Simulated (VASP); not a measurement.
# LaZn (Pm-3m) in VASP: a series of runs

The runs below take LaZn through single point, with r2SCAN.

All numbers are computed with VASP 6.6.1; they aren't measurements. Logs are shortened: lines on timing, memory, paths and dates and some standing lists are left out, and cuts for length are marked.

## (1) The cell of the first run

The structure is cubic, space group Pm-3m (No. 221). Conventional cell: a = 3.701 Å, b = 3.701 Å, c = 3.701 Å, α = 90.00°, β = 90.00°, γ = 90.00°. Within 4.2 Å of Zn (site symmetry m-3m) lie 8 La at 3.21 Å and 6 Zn at 3.70 Å. Within 4.2 Å of La (site symmetry m-3m) lie 8 Zn at 3.21 Å and 6 La at 3.70 Å.

## (2) Single point, r2SCAN

File POSCAR:

```
LaZn
1.0
    3.7013430000      0.0000000000      0.0000000000
    0.0000000000      3.7013430000      0.0000000000
    0.0000000000      0.0000000000      3.7013430000
Zn La
1 1
Direct
    0.0000000000      0.0000000000      0.0000000000
    0.5000000000      0.5000000000      0.5000000000
```

File INCAR.step1:

```
SYSTEM = LaZn
PREC = Accurate
ENCUT = 550
ISMEAR = -1
SIGMA = 0.1
LREAL = .False.
LASPH = .True.
NELM = 200
NBANDS = 18
GGA = PE
ALGO = Normal
EDIFF = 1E-5
LWAVE = .True.
LCHARG = .False.
GGA_COMPAT = .False.
LMAXMIX = 6
```

File INCAR.step2:

```
SYSTEM = LaZn
PREC = Accurate
ENCUT = 550
EDIFF = 1E-6
ISMEAR = -1
SIGMA = 0.1
LREAL = .False.
LASPH = .True.
NELM = 200
ALGO = Normal
ISIF = 2
LWAVE = .False.
LCHARG = .False.
METAGGA = R2SCAN
LMIXTAU = .True.
NBANDS = 18
ISTART = 1
GGA_COMPAT = .False.
LMAXMIX = 6
```

File KPOINTS:

```
Automatic mesh
0
Gamma
  5 5 5
  0 0 0
```

Potentials or basis: VASP PAW PBE potentials, release 64 (Zn, La).

Command:

```sh
> cat potpaw_PBE.64/Zn/POTCAR potpaw_PBE.64/La/POTCAR > POTCAR
> cp INCAR.step1 INCAR
> mpirun -np 1 vasp_std > vasp.out
> cp INCAR.step2 INCAR
> mpirun -np 1 vasp_std > vasp.out
```

OUTCAR:

```text
SYSTEM = LaZn
   PREC = Accurate
   ENCUT = 550
   EDIFF = 1E-6
   ISMEAR = -1
   LREAL = .False.
   LASPH = .True.
   NELM = 200
   ISIF = 2
   METAGGA = R2SCAN
   ISTART = 1

 ion  position               nearest neighbor table
   1  0.000  0.000  0.000-   2 3.21   2 3.21   2 3.21   2 3.21   2 3.21   2 3.21   2 3.21   2 3.21

   2  0.500  0.500  0.500-   1 3.21   1 3.21   1 3.21   1 3.21   1 3.21   1 3.21   1 3.21   1 3.21

  LATTYP: Found a simple cubic cell.
 ALAT       =     3.7013430000

  Lattice vectors:

 A1 = (   3.7013430000,   0.0000000000,   0.0000000000)
 A2 = (   0.0000000000,   3.7013430000,   0.0000000000)
 A3 = (   0.0000000000,   0.0000000000,   3.7013430000)

Analysis of symmetry for initial positions (statically):
=====================================================================
 Subroutine PRICEL returns:
 Original cell was already a primitive cell.

 Routine SETGRP: Setting up the symmetry group for a
 simple cubic supercell.

 Subroutine GETGRP returns: Found 48 space group operations
 (whereof 48 operations were pure point group operations)
 out of a pool of 48 trial point group operations.

The static configuration has the point symmetry O_h .

Analysis of symmetry for dynamics (positions and initial velocities):
=====================================================================
 Subroutine PRICEL returns:
 Original cell was already a primitive cell.

 Routine SETGRP: Setting up the symmetry group for a
 simple cubic supercell.

 Subroutine GETGRP returns: Found 48 space group operations
 (whereof 48 operations were pure point group operations)
 out of a pool of 48 trial point group operations.

The dynamic configuration has the point symmetry O_h .

 Subroutine INISYM returns: Found 48 space group operations
 (whereof 48 operations are pure point group operations),
 and found     1 'primitive' translations

----------------------------------------------------------------------------------------

                                     Primitive cell

  volume of cell :      50.7082

  direct lattice vectors                    reciprocal lattice vectors
     3.701343000  0.000000000  0.000000000     0.270172205  0.000000000  0.000000000
     0.000000000  3.701343000  0.000000000     0.000000000  0.270172205  0.000000000
     0.000000000  0.000000000  3.701343000     0.000000000  0.000000000  0.270172205

  length of vectors
     3.701343000  3.701343000  3.701343000     0.270172205  0.270172205  0.270172205

  position of ions in fractional coordinates (direct lattice)
     0.000000000  0.000000000  0.000000000
     0.500000000  0.500000000  0.500000000

  ion indices of the primitive-cell ions
   primitive index   ion index
                 1           1
                 2           2

----------------------------------------------------------------------------------------

 KPOINTS: Automatic mesh

Automatic generation of k-mesh.
 Grid dimensions read from file:
 generate k-points for:    5    5    5

 Generating k-lattice:

  Cartesian coordinates                     Fractional coordinates (reciprocal lattice)
     0.054034441  0.000000000  0.000000000     0.200000000  0.000000000  0.000000000
     0.000000000  0.054034441  0.000000000     0.000000000  0.200000000  0.000000000
     0.000000000  0.000000000  0.054034441     0.000000000  0.000000000  0.200000000

  Length of vectors
     0.054034441  0.054034441  0.054034441

  Shift w.r.t. Gamma in fractional coordinates (k-lattice)
     0.000000000  0.000000000  0.000000000

 Subroutine IBZKPT returns following result:
 ===========================================

 Found     10 irreducible k-points:

 Following reciprocal coordinates:
            Coordinates               Weight
  0.000000  0.000000  0.000000      1.000000
  0.200000  0.000000  0.000000      6.000000
  0.400000  0.000000  0.000000      6.000000
  0.200000  0.200000  0.000000     12.000000
  0.400000  0.200000  0.000000     24.000000
  0.400000  0.400000  0.000000     12.000000
  0.200000  0.200000  0.200000      8.000000
  0.400000  0.200000  0.200000     24.000000
  0.400000  0.400000  0.200000     24.000000
  0.400000  0.400000  0.400000      8.000000
   k-points           NKPTS =     10   k-points in BZ     NKDIM =     10   number of bands    NBANDS=     18
   number of dos      NEDOS =    301   number of ions     NIONS =      2
   total plane-waves  NPLWV =  21952
   dimension x,y,z NGX =    28 NGY =   28 NGZ =   28
   dimension x,y,z NGXF=    56 NGYF=   56 NGZF=   56
   ions per type =               1   1
   NGX,Y,Z   is equivalent  to a cutoff of  12.58, 12.58, 12.58 a.u.
   NGXF,Y,Z  is equivalent  to a cutoff of  25.15, 25.15, 25.15 a.u.
 SYSTEM =  LaZn
   PREC   = accura    normal or accurate (medium, high low for compatibility)
   ISTART =      1    job   : 0-new  1-cont  2-samecut
   ICHARG =      0    charge: 1-file 2-atom 10-const
   ISPIN  =      1    spin polarized calculation?
   LNONCOLLINEAR =      F non collinear calculations
   LSORBIT =      F    spin-orbit coupling
   LASPH  =      T    aspherical Exc in radial PAW
   ENCUT  =  550.0 eV  40.42 Ry    6.36 a.u.   7.08  7.08  7.08*2*pi/ulx,y,z
   NELM   =    200;   NELMIN=  2; NELMDL=  0     # of ELM steps
   EDIFF  = 0.1E-05   stopping-criterion for ELM
   LREAL  =      F    real-space projection
   EDIFFG = 0.1E-04   stopping-criterion for IOM
   NSW    =      0    number of steps for IOM
   IBRION =     -1    ionic relax: 0-MD 1-quasi-New 2-CG
   NFREE  =      0    steps in history (QN), initial steepest desc. (CG)
   ISIF   =      2    stress and relaxation
   ISYM   =      2    0-nonsym 1-usesym 2-fastsym
   POTIM  = 0.5000    time-step for ionic-motion
   TEBEG  =    0.0;   TEEND  =   0.0 temperature during run
   PSTRESS=    0.0 pullay stress
   NELECT =      23.0000    total number of electrons
   NUPDOWN=      -1.0000    fix difference up-down
   EMIN   =  10.00;   EMAX   =-10.00  energy-range for DOS
   EFERMI =   0.00;   METHOD = LEGACY
   ISMEAR =    -1;   SIGMA  =   0.10  broadening in eV -4-tet -1-fermi 0-gaus
   EFERMI_NEDOS =   21; number of points for ismear=-14 and -15
   IALGO  =     38    algorithm
   IMIX   =      4    mixing-type and parameters
     AMIX     =   0.40;   BMIX     =  1.00
     AMIX_MAG =   1.60;   BMIX_MAG =  1.00
  volume/ion in A,a.u.               =      25.35       171.10
  Fermi-wavevector in a.u.,A,eV,Ry     =   1.257838  2.376970 21.526552  1.582157
  Thomas-Fermi vector in A             =   2.391477
   LORBIT       =      0    0 simple, 1 ext, 2 COOP (PROOUT), +10 PAW based schemes
   METAGGA = R2SCAN    functional components
   LHFCALC =     F    Hartree Fock is set to
   AEXX    =    0.0000 exact exchange contribution
   IVDW    =     0    specifies the selected vdW correction
   LEPSILON=     F    determine dielectric tensor
   LRPA    =     F    only Hartree local field effects (RPA)
 non-spin polarized calculation
  energy-cutoff  :      550.00
  volume of cell :       50.71
 maximum number of plane-waves:      1503
   NGX = 15   NGY = 15   NGZ = 15

 number of electron      23.0000026 magnetization

 Free energy of the ion-electron system (eV)
  ---------------------------------------------------
  ext. energy  EPLUGINS =         0.00000000
  ---------------------------------------------------
  free energy    TOTEN  =       -39.36104569 eV

  energy without entropy =      -39.31454785  energy(sigma->0) =      -39.33779677

 E-fermi :   6.6382     XC(G=0): -11.0636

 val. band max:        6.4551988680   @ k =   0.2000   0.0000   0.0000
 cond. band min:       6.7082585267   @ k =   0.2000   0.2000   0.2000
 fundamental gap:      0.2530596587
 Fermi energy:         6.6382032115

 k-point     1 :       0.0000    0.0000    0.0000
  band No.  band energies     occupation
      1     -27.3375      2.00000
      2     -10.2425      2.00000
      3     -10.2425      2.00000
      4     -10.2425      2.00000
      5      -0.7935      2.00000
      6      -0.7935      2.00000
[... 10 lines left out ...]
     17       8.9582      0.00000
     18       8.9582      0.00000

 k-point     2 :       0.2000    0.0000    0.0000
  band No.  band energies     occupation
      1     -27.3086      2.00000
      2     -10.5965      2.00000
      3     -10.2124      2.00000
      4     -10.2124      2.00000
      5      -0.7747      2.00000
      6      -0.7175      2.00000
[... 10 lines left out ...]
     17       8.9817      0.00000
     18       8.9817      0.00000

 k-point     3 :       0.4000    0.0000    0.0000
  band No.  band energies     occupation
      1     -27.2612      2.00000
      2     -11.1129      2.00000
      3     -10.1630      2.00000
      4     -10.1630      2.00000
      5      -0.7441      2.00000
      6      -0.6083      2.00000
[... 10 lines left out ...]
     17       9.0295      0.00000
     18       9.0295      0.00000

 k-point     4 :       0.2000    0.2000    0.0000
  band No.  band energies     occupation
      1     -27.2803      2.00000
      2     -10.5811      2.00000
      3     -10.5222      2.00000
      4     -10.1812      2.00000
      5      -0.7406      2.00000
      6      -0.6772      2.00000
[... 10 lines left out ...]
     17       9.0037      0.00000
     18       9.0710      0.00000

 k-point     5 :       0.4000    0.2000    0.0000
  band No.  band energies     occupation
      1     -27.2339      2.00000
      2     -11.0510      2.00000
      3     -10.4775      2.00000
      4     -10.1300      2.00000
      5      -0.7226      2.00000
      6      -0.6578      2.00000
[... 10 lines left out ...]
     17       9.0653      0.00000
     18       9.1557      0.00000

 k-point     6 :       0.4000    0.4000    0.0000
  band No.  band energies     occupation
      1     -27.1890      2.00000
      2     -10.9563      2.00000
      3     -10.9362      2.00000
      4     -10.0758      2.00000
      5      -0.7354      2.00000
      6      -0.7200      2.00000
[... 10 lines left out ...]
     17       9.2083      0.00000
     18       9.2785      0.00000

 k-point     7 :       0.2000    0.2000    0.2000
  band No.  band energies     occupation
      1     -27.2525      2.00000
      2     -10.5560      2.00000
      3     -10.4858      2.00000
      4     -10.4858      2.00000
      5      -0.6786      2.00000
      6      -0.6786      2.00000
[... 10 lines left out ...]
     17       9.1350      0.00000
     18       9.1383      0.00000

 k-point     8 :       0.4000    0.2000    0.2000
  band No.  band energies     occupation
      1     -27.2068      2.00000
      2     -10.9948      2.00000
      3     -10.4521      2.00000
      4     -10.4259      2.00000
      5      -0.6896      2.00000
      6      -0.6732      2.00000
[... 10 lines left out ...]
     17       9.1367      0.00000
     18       9.1799      0.00000

 k-point     9 :       0.4000    0.4000    0.2000
  band No.  band energies     occupation
      1     -27.1625      2.00000
      2     -10.9084      2.00000
      3     -10.8921      2.00000
      4     -10.3755      2.00000
      5      -0.7019      2.00000
      6      -0.6632      2.00000
[... 10 lines left out ...]
     17       9.2223      0.00000
     18       9.2672      0.00000

 k-point    10 :       0.4000    0.4000    0.4000
  band No.  band energies     occupation
      1     -27.1189      2.00000
      2     -10.8332      2.00000
      3     -10.8192      2.00000
      4     -10.8192      2.00000
      5      -0.6606      2.00000
      6      -0.6206      2.00000
[... 10 lines left out ...]
     17       9.2596      0.00000
     18       9.3005      0.00000

------------------------ aborting loop because EDIFF is reached ----------------------------------------

  FORCE on cell =-STRESS in cart. coord.  units (eV):
  Direction    XX          YY          ZZ          XY          YZ          ZX
  --------------------------------------------------------------------------------------
  -------------------------------------------------------------------------------------
  Total        0.5031744      0.5031744      0.5031744      0.0000000      0.0000000      0.0000000
  in kB       15.8983167     15.8983167     15.8983167      0.0000000      0.0000000      0.0000000
  external PRESSURE =      15.8983167 kB  Pullay stress =       0.0000000 kB

 VOLUME and BASIS-vectors are now :
 -----------------------------------------------------------------------------
  energy-cutoff  :      550.00
  volume of cell :       50.71
      direct lattice vectors                 reciprocal lattice vectors
     3.701343000  0.000000000  0.000000000     0.270172205  0.000000000  0.000000000
     0.000000000  3.701343000  0.000000000     0.000000000  0.270172205  0.000000000
     0.000000000  0.000000000  3.701343000     0.000000000  0.000000000  0.270172205

 POSITION                                       TOTAL-FORCE (eV/Angst)
 -----------------------------------------------------------------------------------
      0.00000      0.00000      0.00000         0.000000      0.000000      0.000000
      1.85067      1.85067      1.85067         0.000000      0.000000      0.000000
 -----------------------------------------------------------------------------------
    total drift:                                0.000000     -0.000000     -0.000000

  FREE ENERGIE OF THE ION-ELECTRON SYSTEM (eV)
  ---------------------------------------------------
  free  energy   TOTEN  =       -39.3610456920 eV

  energy  without entropy=      -39.3145478531  energy(sigma->0) =      -39.33779677
```

Wall time 38 s (1 thread of Intel Xeon Platinum 8375C at 2.90GHz (Ice Lake), shared host); peak memory 0.18 GiB.

Results:

```yaml
Free_energy: -39.3610 eV
Pressure: 1.6 GPa
Band_gap_on_the_k_mesh: zero (an odd number of electrons rules out a gap without spin polarisation)
```

Levels at points of the mesh, in eV from the Fermi level:
```
           k point  band 7  band 8  band 9  band 10  band 11  band 12  band 13  band 14  band 15  band 16
(0.00, 0.00, 0.00)   -7.25   -7.25   -7.25    -6.45    -0.35    -0.35     2.11     2.11     2.11     2.32
```

Caveat: the PAW data sets were made with another functional, which shifts forces and pressure a little; spin-orbit coupling is left out, which moves the levels of the heavy elements.

(Continued in part 2 of 2.)

The gap in the log of VASP goes by the Fermi energy; the results here count the filled bands.